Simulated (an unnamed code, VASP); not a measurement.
# BAs in two plane-wave programs

One calculation is typed for both programs; each brings its own data sets. How far apart do they land? The cell is taken from a series of runs on this material, whose earlier steps may have relaxed, scaled, displaced or heated it; both programs get it as it stands.

Method: plane waves, with VASP 6.6.1 beside it; HSE06, in the unnamed code.

## 1. Starting point

The cell holds 4 atoms: 2 B and 2 As. Its edges and angles: a = 3.371 Å, b = 3.371 Å, c = 30.500 Å, α = 90.0°, β = 90.0°, γ = 120.0°. Vacuum lies along c.

Coordinates:

```cif
data_structure
_symmetry_space_group_name_H-M 'P 1'
_symmetry_Int_Tables_number 1
_cell_length_a 3.3713
_cell_length_b 3.3713
_cell_length_c 30.5000
_cell_angle_alpha 90.000
_cell_angle_beta 90.000
_cell_angle_gamma 120.000
_cell_volume 300.22
loop_
_atom_site_label
_atom_site_type_symbol
_atom_site_fract_x
_atom_site_fract_y
_atom_site_fract_z
_atom_site_occupancy
B1 B 0.33333 0.66667 0.44130 1
B2 B 0.00000 0.00000 0.56019 1
As3 As 0.66667 0.33333 0.43981 1
As4 As 0.33333 0.66667 0.55849 1
```

## 2. The unnamed code: G0W0 gap, HSE06

The unnamed code runs on its PAW soft_1 files.

Quasiparticle shifts depend on high empty states and on the cores, so they are the hardest test of two PAW sets.

Contents of input.yaml:

```yaml
crystal:
  lattice:
    - [3.371343881, 0.0, 0.0]
    - [-1.6856719405, 2.9196694459, 0.0]
    - [0.0, 0.0, 30.5]
  atoms:
    - { symbol: B, position: [0.3333333333, 0.6666666667, 0.4413039236] }
    - { symbol: As, position: [0.6666666667, 0.3333333333, 0.4398083649] }
    - { symbol: B, position: [0.0, 0.0, 0.5601916351] }
    - { symbol: As, position: [0.3333333333, 0.6666666667, 0.5584860113] }
  periodic: [true, true, false]
kpoints:
  mp_grid: { grid: [6, 6, 1] }
hamiltonian:
  xc: hse06
  pseudopotentials: { kind: paw, paw: { folder: soft_1 } }
scf:
  occupations: { method: fixed }
gw:
  n_empty_bands: 205
  ecut_chi: 45
  qp_bands: [v2, c2]
  qp_kpoints: band_edges
  screening: { model: contour_deformation }
```

The run is started by

```
dft run input.yaml --threads 4 --pin off --max-ram 17510MiB --backend cpu --events-out ev --progress --plain --runs-dir out
```

Numbers of over 12 decimals in the logs are rounded to 6 here.

What it wrote:

```text
Engine: dft, aarch64-unknown-linux-gnu
Pseudopotentials: kind: paw
Pseudopotential: B, paw, valence charge 3, recommended cutoff 420 eV (normal), soft_1/B.paw
Pseudopotential: As, paw, valence charge 15, recommended cutoff 420 eV (normal), soft_1/As.paw
Functional definition: HSE06
  parameter a = 0.25
  parameter omega = 0.11/bohr
  exchange = pbe_x - a*pbe_x_sr(omega) + a*exact_x_sr(omega)
  correlation = pbe_c
davidson cushion auto → on  (no smearing: the cushion is to keep the highest requested band from converging to the state above it; pin scf.eigensolver.cushion to override)
Crystal: 4 atoms, lattice volume = 300.218 Å³
Basis set: ecut = 420 eV, 5897 PW (Γ)
Bands: 22, of which v1, the nominal top of the filled ones, is band 18 counted from 1 (17 counted from 0)
Symmetry: 6 space group operations
Space group: P3m1 (ITA 156), of the structure as read, at distance tolerance 6.7e-5 Å
k-points: 7 of 36 (time reversal used)
Non-local potential: B, projectors of the file, l = 0: 2, l = 1: 2, l = 2: 1
Non-local potential: As, projectors of the file, l = 0: 2, l = 1: 2, l = 2: 3, l = 3: 1
PAW form: soft (Blöchl's): semilocal exchange-correlation on the pseudo side does not see the compensation charge
PAW frozen core: B, regenerated for the run's functional, and the local potential with it (the file was generated under x = pbe(κ = 0.804, μ = 0.219515), c = pbe(β = 0.066725))
PAW frozen core: As, regenerated for the run's functional, and the local potential with it (the file was generated under x = pbe(κ = 0.804, μ = 0.219515), c = pbe(β = 0.066725))
PAW one-centre angular grid: B, 110 points (default); XC on 64 Gauss nodes
PAW one-centre angular grid: As, 590 points (default); XC on 64 Gauss nodes
Initial density: superposition of atomic densities (neutral atoms: chi_scale 0, normalization atom)
Initial wavefunctions: pseudopotential atomic-orbital guess
Functional: x = pbe(κ = 0.804, μ = 0.219515), c = pbe(β = 0.066725), warm-up for x = pbe(κ = 0.804, μ = 0.219515) + 0.25 (exact − pbe) at short range (hse, ω = 0.207870 Å⁻¹), c = pbe(β = 0.066725); HSE06 as pw.x's `hse` composes it (authors' and Libxc's form: `xc: wpbeh`)
iter 1 solved again at ethr=1.31e-2 eV; its pass at ethr=1.00e-1 eV (dr2=4.73e0 eV) is discarded
SCF iter   1: F=—  HF=-10023.909417 eV  |F-HF|=—  |Δ(HF+E_count)|=         —  Δρ=3.35e-2  dr2=4.81e0  ethr=1.31e-2  ⟨swp⟩=3.1  Hψ=874  notcnv=0
preconditioner: auto → none  [insulator: Δε(μ)=0.164 eV  Ē_g=9.763 eV  n_scr=18 (ndim 8)  ℏωp=8.6 eV  f_vac=0.730]
SCF iter   2: F=—  HF=-10023.091654 eV  |F-HF|=—  |Δ(HF+E_count)|=   8.18e-1  Δρ=1.62e-2  dr2=2.51e0  ethr=1.31e-2  ⟨swp⟩=5.6  Hψ=435  notcnv=0  defer=2
SCF iter   3: F=—  HF=-10023.058799 eV  |F-HF|=—  |Δ(HF+E_count)|=   3.29e-2  Δρ=9.56e-3  dr2=3.71e0  ethr=6.96e-3  ⟨swp⟩=5.4  Hψ=426  notcnv=0  defer=2
iter 4 solved again at ethr=2.66e-4 eV; its pass at ethr=6.96e-3 eV (dr2=9.59e-2 eV) is discarded
SCF iter   4: F=—  HF=-10022.652607 eV  |F-HF|=—  |Δ(HF+E_count)|=   4.06e-1  Δρ=5.72e-3  dr2=8.78e-2  ethr=2.66e-4  ⟨swp⟩=4.9  Hψ=769  notcnv=0  defer=4
SCF iter   5: F=—  HF=-10022.649697 eV  |F-HF|=—  |Δ(HF+E_count)|=   2.91e-3  Δρ=2.32e-3  dr2=3.87e-2  ethr=2.44e-4  ⟨swp⟩=3.7  Hψ=383  notcnv=0  defer=3
SCF iter   6: F=—  HF=-10022.647489 eV  |F-HF|=—  |Δ(HF+E_count)|=   2.21e-3  Δρ=9.61e-4  dr2=2.14e-2  ethr=1.07e-4  ⟨swp⟩=2.3  Hψ=345  notcnv=0  defer=2
SCF iter   7: F=—  HF=-10022.643430 eV  |F-HF|=—  |Δ(HF+E_count)|=   4.06e-3  Δρ=2.68e-4  dr2=2.07e-3  ethr=5.96e-5  ⟨swp⟩=3.4  Hψ=368  notcnv=0  defer=2
SCF iter   8: F=—  HF=-10022.643123 eV  |F-HF|=—  |Δ(HF+E_count)|=   3.07e-4  Δρ=1.10e-4  dr2=1.42e-4  ethr=5.76e-6  ⟨swp⟩=4.4  Hψ=416  notcnv=0  defer=1
[...]
SCF 1 stopped early in 9 iterations: F = -10022.643142 eV  dr2 = 7.68e-6
  greatest PAW one-centre occupation: 0.999 electrons in one spin orbital (limit 2), on the As atom at site 3 (counted from 0), in its partial waves of l = 2
Initial density: handed on by an earlier stage of this run
Initial wavefunctions: those handed on with the density
Functional: x = pbe(κ = 0.804, μ = 0.219515) + 0.25 (exact − pbe) at short range (hse, ω = 0.207870 Å⁻¹), c = pbe(β = 0.066725); HSE06 as pw.x's `hse` composes it (authors' and Libxc's form: `xc: wpbeh`)
Exchange kernel: α = 0.2500, screened, ω = 0.2079 Å⁻¹, Wigner–Seitz truncation, v(0) = 1045.5882 eV·Å³, q-mesh 6×6×1, nearest image of the exchange supercell L = 20.23 Å, pair-density grid 18×18×135, without the augmentation charges, whose exchange is taken in its separable form by FFT convolution over the k-point mesh (sized by the pseudopotential files, 20×20×216 at the most), smooth part of the exact exchange by density-matrix convolution
Frozen-core exchange: fock
[...]
preconditioner: auto → none  [insulator: Δε(μ)=0.975 eV  Ē_g=11.001 eV  n_scr=18 (ndim 8)  ℏωp=8.6 eV  f_vac=0.740]
[...]
SCF iter   4: F=—  HF=-10025.199765 eV  |F-HF|=—  |Δ(HF+E_count)|=   9.71e-3  Δρ=4.37e-4  dr2=6.92e-4  ethr=2.13e-7  ⟨swp⟩=5.7  Hψ=701  notcnv=0  defer=7
SCF iter   5: F=—  HF=-10025.199548 eV  |F-HF|=—  |Δ(HF+E_count)|=   2.17e-4  Δρ=6.23e-5  dr2=8.38e-5  ethr=2.13e-7  ⟨swp⟩=4.4  Hψ=544  notcnv=0
[...]
Frozen-core exchange: fock
SCF iter   1: F=—  HF=-10025.200289 eV  |F-HF|=—  |Δ(HF+E_count)|=         —  Δρ=3.58e-5  dr2=6.09e-6  ethr=1.12e-6  ⟨swp⟩=3.4  Hψ=365  notcnv=0
preconditioner: auto → none  [insulator: Δε(μ)=0.943 eV  Ē_g=11.009 eV  n_scr=18 (ndim 8)  ℏωp=8.6 eV  f_vac=0.739]
iter 2 solved again at ethr=1.31e-9 eV; its pass at ethr=1.53e-8 eV (dr2=4.73e-7 eV) is discarded
SCF iter   2: F=—  HF=-10025.200290 eV  |F-HF|=—  |Δ(HF+E_count)|=   8.73e-7  Δρ=1.26e-5  dr2=8.95e-7  ethr=1.31e-9  ⟨swp⟩=2.6  Hψ=938  notcnv=0
SCF iter   3: F=—  HF=-10025.200292 eV  |F-HF|=—  |Δ(HF+E_count)|=   1.75e-6  Δρ=8.62e-6  dr2=5.96e-7  ethr=1.31e-9  ⟨swp⟩=4.1  Hψ=525  notcnv=0  defer=10
SCF iter   4: F=-10025.200291 eV  HF=-10025.200291 eV  |F-HF|=2.19e-8  |Δ(HF+E_count)|=   1.24e-7  Δρ=1.72e-6  dr2=5.39e-8  ethr=1.31e-9  ⟨swp⟩=3.9  Hψ=409  notcnv=0  defer=1
SCF 3 converged in 4 iterations: F = -10025.200291 eV  dr2 = 5.39e-8
hybrid outer 2: dexx = +2.327e-6 eV, tail = 1.37e-7 eV, Δε = 5.20e-3 eV (about 3.40e-4 eV left of the loop's levels)
NSCF: frozen V_eff on 7 k-points
Exchange-term sweep: 0 of 7 (spin, k) points
Exchange-term sweep: 1 of 7 (spin, k) points
Exchange-term sweep: 2 of 7 (spin, k) points
Exchange-term sweep: 3 of 7 (spin, k) points
Exchange-term sweep: 4 of 7 (spin, k) points
Exchange-term sweep: 5 of 7 (spin, k) points
Exchange-term sweep: 6 of 7 (spin, k) points
Exchange-term sweep: 7 of 7 (spin, k) points
G₀W₀ screening: q 1/7
[... further progress lines ...]
hybrid SCF converged: 2 outer / 12 inner (+9 warm-up), last move |dexx| = 2.33e-6 eV, tail = 1.37e-7 eV
Stability not checked: this state was not tested for a lower state beside it, because the functional holds exact exchange (a hybrid, or Hartree-Fock), whose exchange loop this test does not read (fock_operator; see scf.lower_state_search)
Free energy (F): -10025.200292 eV
Frozen-core exchange: fock
Harris-Foulkes:  -10025.200292 eV  (|F-HF|=2.19e-8)
Internal energy: -10025.200292 eV  (E = F + TS)
E sigma→0 (E₀):  -10025.200292 eV
Fermi energy:    -5.209484 eV
--- Per-component energies (eV) ---
  E_band       = -1080.683048
  E_kinetic    = 287.292599
  E_local      = -69907.409664  (includes V_loc(G=0)·N_el)
  E_nonlocal   = -771.680366
  E_hartree    = 34928.002007
  E_xc         = -165.739074
  E_vxc        = -178.463129  (∫ρ·V_xc dr)
  E_exx        = -132.648438  (= α·E_x^exact, valence–valence)
  E_paw        = -4088.798437  (= ΣΔE_a)
  E_vpaw       = -101.128430  (= ΣTr[D̂ρ^β])
  E_aug_tail   = 0.000000  (compensation charges beyond the density's cutoff)
  E_ewald      = 29827.326667
  E_core_change = -1.545586  (= ΣΔE_core)
  E_smearing   = -0.000000  (= −TS)
  E_closure    = -0.000000  (closes the sum)
  Σ components = -10025.200292   (vs F -10025.200292, Δ=-1.82e-12)
--- Band table (eV; the first three rows and the last of 7) ---
  k-point 0: bands = [... 14 lower, -7.2690, -7.2690, -6.9992, -6.9992, -1.0757, -0.5946]
  k-point 1: bands = [... 14 lower, -9.1505, -8.4663, -8.0292, -7.7468, -0.9497, -0.6318]
  k-point 2: bands = [... 14 lower, -9.1139, -8.8227, -8.5717, -7.1071, -1.9999, -1.7564]
  k-point 6: bands = [... 14 lower, -12.1536, -11.8841, -5.6965, -5.2095, -4.2692, -3.6246]
  the weakly bound empty levels are not read free of the cell's end (exact_exchange)
  guard bands above this table: 2 of the run's 22 bands. The solve was not asked for them (output.publish_guard_bands: true or output.eigenvalues: true publishes all)
--- G₀W₀: contour deformation, 7 samples at zero and on the imaginary axis and 2 off it, 36 q-points, 205 empty bands' worth ---
  eigenvalues of the whole cell's RPA ε∞ on this k-mesh (on a slab, of 1 + 4πα/V) = 1.1790, 4.7795, 4.7795; static W/v taken at q = 0 is 0.416540
  gw.qp_kpoints: band_edges: 5 of 7 stored k-points solved, in 1 pass; an edge of the gap read off the rows below is read off those points alone
    valence top: of the k-points left out ik 2 came nearest to being solved in a further pass, in band 18 (counted from 1, as in the quasiparticle table): it holds the edge there only if its correction is more favourable than any solved in that band by at least 1.652 eV; those differ by 0.245 eV
    conduction bottom: of the k-points left out ik 2 came nearest to being solved in a further pass, in band 19 (counted from 1, as in the quasiparticle table): it holds the edge there only if its correction is more favourable than any solved in that band by at least 1.852 eV; those differ by 0.575 eV
    ik  band        ε_KS         Σx   Σc(E_QP)       V_xc       Z   E_QP_lin       E_QP  E_QP is
     0    17     -6.9992   -17.7369     2.1233   -15.8845  0.7207    -6.7320    -6.7283  root
     0    18     -6.9992   -17.7369     2.1233   -15.8845  0.7207    -6.7320    -6.7283  root
     0    19     -1.0757    -2.1809    -2.3793    -4.4981  0.7912    -1.1377    -1.1379  root
     0    20     -0.5946    -9.7385    -4.2377   -14.5481  0.6996     0.0058    -0.0227  root
     1    17     -8.0292   -17.6046     2.2895   -15.5814  0.7087    -7.7672    -7.7630  root
     1    18     -7.7468   -17.6212     2.2744   -15.6094  0.7124    -7.4878    -7.4842  root
     1    19     -0.9497    -8.4846    -4.0226   -13.0197  0.7105    -0.4165    -0.4373  root
     1    20     -0.6318    -5.4948    -3.2450    -9.0027  0.7440    -0.3648    -0.3689  root
     3    17     -6.9329   -13.5019     1.4225   -12.1239  0.6879    -6.8886    -6.8884  root
     3    18     -6.1669   -13.4234     1.1220   -12.3385  0.7084    -6.1298    -6.1297  root
     3    19     -3.4276    -7.4726    -3.0617   -10.8410  0.7212    -3.1149    -3.1209  root
     3    20     -3.0818    -7.5510    -3.1648   -11.0479  0.7162    -2.7426    -2.7497  root
     5    17     -7.2167   -13.3317     1.5035   -11.8685  0.6818    -7.1764    -7.1763  root
     5    18     -6.0019   -13.5532     1.0396   -12.5597  0.7124    -5.9559    -5.9558  root
     5    19     -3.2232    -7.5067    -3.1369   -10.9703  0.7123    -2.8898    -2.8967  root
     5    20     -2.4494    -7.7514    -3.4126   -11.5035  0.6956    -2.1028    -2.1100  root
     6    17     -5.6965   -12.9696     0.6069   -12.4070  0.7227    -5.6524    -5.6522  root
     6    18     -5.2095   -13.7052     0.8453   -12.8857  0.7232    -5.1837    -5.1837  root
     6    19     -4.2692    -7.5087    -2.8326   -10.6962  0.7155    -3.9067    -3.9143  root
     6    20     -3.6246    -8.2721    -2.8061   -11.4395  0.7185    -3.2555    -3.2632  root
```

The job ended after 4.2 min (4 threads of Arm Neoverse V1, shared host; peak memory 3.7 GiB).

The column dr2 measures how far the density is from self-consistency, as an energy; F and HF (Harris–Foulkes) agree once it is small.

(Part 1 of 2 ends here.)

[Lines on the potential files, build, host, timing and source positions are cut from VASP's logs without a mark.]

[Logs are printed without paths, hosts, clocks, repeated set-up lines and the standing remarks that a program may print on its own settings, such as how far it seeks lower states.]

[Hosts, paths, dates, database ids (printed as entryN), source tags and the programs' standing remarks are cut or masked in the printed files.]

[VASP runs that did not converge can be left out without a line of their own.]
